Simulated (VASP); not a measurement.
OSZICAR of a VASP run on SrTe (rock salt):

File OSZICAR:
```
       N       E                     dE             d eps       ncg     rms          rms(c)
DAV:   1     0.376344647875E+02    0.37634E+02   -0.74277E+03   384   0.122E+03
DAV:   2    -0.431028230409E+02   -0.80737E+02   -0.75741E+02   460   0.213E+02
DAV:   3    -0.480745231420E+02   -0.49717E+01   -0.49138E+01   560   0.482E+01
DAV:   4    -0.482699964675E+02   -0.19547E+00   -0.19513E+00   580   0.881E+00
DAV:   5    -0.482734988088E+02   -0.35023E-02   -0.35018E-02   504   0.110E+00    0.136E+01
DAV:   6    -0.439706921586E+02    0.43028E+01   -0.18992E+00   532   0.880E+00    0.921E+00
DAV:   7    -0.449583313604E+02   -0.98764E+00   -0.87884E-01   528   0.959E+00    0.157E+00
DAV:   8    -0.448227171189E+02    0.13561E+00   -0.61854E-01   480   0.668E+00    0.249E+00
DAV:   9    -0.440572430205E+02    0.76547E+00   -0.21040E-01   388   0.479E+00    0.982E-01
DAV:  10    -0.441510721246E+02   -0.93829E-01   -0.37032E-02   488   0.199E+00    0.474E-01
DAV:  11    -0.440839478128E+02    0.67124E-01   -0.61157E-02   396   0.279E+00    0.773E-01
DAV:  12    -0.441140805153E+02   -0.30133E-01   -0.24069E-02   392   0.175E+00    0.347E-01
DAV:  13    -0.441504626611E+02   -0.36382E-01   -0.90647E-03   408   0.895E-01    0.233E-01
DAV:  14    -0.441565651120E+02   -0.61025E-02   -0.57195E-03   424   0.934E-01    0.191E-01
DAV:  15    -0.441572255331E+02   -0.66042E-03   -0.98223E-04   452   0.344E-01    0.860E-02
DAV:  16    -0.441572784116E+02   -0.52878E-04   -0.65180E-05   472   0.885E-02    0.915E-02
DAV:  17    -0.441573727128E+02   -0.94301E-04   -0.24127E-05   456   0.661E-02    0.567E-02
DAV:  18    -0.441574144500E+02   -0.41737E-04   -0.65361E-05   464   0.942E-02    0.899E-03
DAV:  19    -0.441574214563E+02   -0.70063E-05   -0.16447E-05   568   0.441E-02    0.608E-03
DAV:  20    -0.441573883648E+02    0.33091E-04   -0.12442E-05   448   0.378E-02    0.132E-02
DAV:  21    -0.441574434738E+02   -0.55109E-04   -0.28773E-05   424   0.704E-02    0.487E-03
DAV:  22    -0.441574444100E+02   -0.93624E-06   -0.71991E-07   352   0.917E-03
   1 F= -.44157444E+02 E0= -.44157444E+02  d E =-.441574E+02
       N       E                     dE             d eps       ncg     rms          rms(c)
DAV:   1    -0.441642523343E+02   -0.68089E-02   -0.18790E-01   400   0.343E+00    0.570E-01
DAV:   2    -0.441598138510E+02    0.44385E-02   -0.15577E-02   512   0.103E+00    0.350E-01
DAV:   3    -0.441578826515E+02    0.19312E-02   -0.61049E-03   624   0.551E-01    0.165E-01
DAV:   4    -0.441579617999E+02   -0.79148E-04   -0.36313E-04   448   0.203E-01    0.102E-01
DAV:   5    -0.441579071281E+02    0.54672E-04   -0.49600E-04   584   0.226E-01    0.316E-02
DAV:   6    -0.441579911268E+02   -0.83999E-04   -0.25653E-04   404   0.225E-01    0.334E-02
DAV:   7    -0.441580070098E+02   -0.15883E-04   -0.16995E-05   480   0.510E-02    0.131E-02
DAV:   8    -0.441580107096E+02   -0.36997E-05   -0.94110E-06   556   0.349E-02    0.447E-03
DAV:   9    -0.441580103386E+02    0.37095E-06   -0.60888E-06   484   0.300E-02
   2 F= -.44158010E+02 E0= -.44158010E+02  d E =-.565929E-03
       N       E                     dE             d eps       ncg     rms          rms(c)
DAV:   1    -0.441582597067E+02   -0.24900E-03   -0.67111E-03   404   0.649E-01    0.109E-01
DAV:   2    -0.441581002569E+02    0.15945E-03   -0.54731E-04   504   0.197E-01    0.637E-02
DAV:   3    -0.441580278518E+02    0.72405E-04   -0.22465E-04   604   0.109E-01    0.305E-02
DAV:   4    -0.441580395330E+02   -0.11681E-04   -0.17050E-05   444   0.423E-02    0.182E-02
DAV:   5    -0.441580430559E+02   -0.35229E-05   -0.11861E-05   576   0.334E-02    0.749E-03
DAV:   6    -0.441580473468E+02   -0.42909E-05   -0.60032E-06   424   0.299E-02    0.414E-03
DAV:   7    -0.441580466598E+02    0.68697E-06   -0.65417E-07   332   0.875E-03
   3 F= -.44158047E+02 E0= -.44158047E+02  d E =-.602250E-03
```

### Question
Which electronic solver shows in the log?

### Answer
It is blocked Davidson (ALGO = Normal, or the opening steps of other solvers). The INCAR had ALGO = Normal.

### Question
Can the final energy be trusted as converged?

### Answer
Self-consistency was reached. It stopped with EDIFF = 1E-6, NELM = 100, NSW = 60 and EDIFFG = -0.01 after 3 ionic steps (r2SCAN+rVV10, plane waves, VASP's PBE PAW potentials (set 64)).

The compound is SrTe in the rock salt structure. This run relaxes it. Symmetry was kept, so distortions that lower it aren't found.
